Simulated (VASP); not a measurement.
The system is SnSeS, a slab with vacuum.

```
CELL_PARAMETERS angstrom
3.25539 0.00000 0.00000
-1.62769 2.81925 0.00000
0.00000 0.00000 32.00000
ATOMIC_POSITIONS crystal
Sn 0.00000 0.00000 0.50000
S 0.33333 0.66667 0.54775
Se 0.33333 0.66667 0.45225
```

The cell was built by a generator and needn't be a form met in nature.

Base run:

```yaml
Program: VASP 6.6.1
Functional: PBE
Dispersion: D3(BJ)
Potentials_or_basis: VASP PAW PBE potentials, release 64 (Sn_d, S, Se)
Cutoff: 520 eV
k_mesh: 6 × 6 × 1
Occupations: gaussian, width 0.1 eV
Spin: no spin polarisation
```

Its results: band gap on the k mesh 0.20 eV, indirect (least direct gap 1.36 eV); largest force 5.996 eV/Å.

The run is repeated on the same cell with these changes: k mesh from 6 × 6 × 1 to 9 × 9 × 1. What comes out?

Band gap on the k mesh 0.36 eV, indirect (least direct gap 1.49 eV); largest force 5.960 eV/Å.

Caveats: spin-orbit coupling is left out, which moves the levels of the heavy elements.

A k mesh can miss the band edges.

Of two timed runs behind this (PBE+D3(BJ) single point; inputs of 3 atoms), the shorter needed 99 s of wall time and the longer 3.5 min, on one MPI rank of Intel Xeon Platinum 8259CL (Skylake/Cascade Lake) or Intel Xeon Platinum 8488C (Sapphire Rapids). The hosts were shared with other jobs, which can slow a run.
